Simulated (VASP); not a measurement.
Level of theory: PBEsol GGA, VASP's PBE PAW potentials (set 64) (plane waves; VASP).

VASP input:

### POSCAR
```
InAgTe2
1
   -3.2191686355     3.2191686355     6.3626841271
    3.2191686355    -3.2191686355     6.3626841271
    3.2191686355     3.2191686355    -6.3626841271
In Ag Te
2 2 4
Direct
  0.5000000000   0.5000000000   0.0000000000
  0.2500000000   0.7500000000   0.5000000000
  0.0000000000   0.0000000000   0.0000000000
  0.7500000000   0.2500000000   0.5000000000
  0.3750000000   0.3663208013   0.4913208013
  0.6336791987   0.1250000000   0.0086791987
  0.8750000000   0.8836791987   0.5086791987
  0.1163208013   0.6250000000   0.9913208013
```

**KPOINTS**
```
Regular mesh
0
G
  5 5 5
```

INCAR:
```
SYSTEM  =  InAgTe2
PREC  =  Accurate; ENCUT  =  400; LREAL  =  .False.
LASPH  =  .True.
EDIFF  =  1E-6; NELM  =  100; ALGO  =  Normal
LMAXMIX  =  4
ISMEAR  =  0; SIGMA  =  0.05
GGA  =  PS
IBRION  =  2; NSW  =  60; ISIF  =  3
EDIFFG  =  -0.02
LWAVE  =  .False.; LCHARG  =  .False.
```

POTCAR, in this order: In_d Ag Te (PBE.64 set). Program: vasp_std.

Unless said otherwise, spin-orbit coupling is left out, though it shifts the bands of the heavy elements here.

Task: Estimate the energy per atom (σ→0), band gap (on the k-mesh).

Result: 
| Property | Value |
|---|---|
| energy per atom (σ→0) | -3.559 eV/atom |
| band gap (on the k-mesh) | 0.08 eV |

**OSZICAR**
```
...
DAV:   8    -0.284709420631E+02    0.11082E-01   -0.43535E-02  1948   0.124E+00    0.148E+00
DAV:   9    -0.284693056421E+02    0.16364E-02   -0.14055E-02  2127   0.918E-01    0.383E-01
DAV:  10    -0.284696860759E+02   -0.38043E-03   -0.21864E-03  1897   0.262E-01    0.704E-02
DAV:  11    -0.284697224652E+02   -0.36389E-04   -0.28515E-04  1962   0.127E-01    0.739E-02
DAV:  12    -0.284697303312E+02   -0.78660E-05   -0.38567E-05  2066   0.350E-02    0.452E-02
DAV:  13    -0.284697418699E+02   -0.11539E-04   -0.22279E-05  1647   0.243E-02    0.699E-03
DAV:  14    -0.284697425927E+02   -0.72277E-06   -0.15385E-06  1306   0.881E-03
   1 F= -.28469743E+02 E0= -.28469614E+02  d E =-.284697E+02
```

The structure comes from a computed database's InAgTe2 entry (I-42d); how it stands against other phases isn't given here. It was relaxed first. The start is the result of an earlier pass.
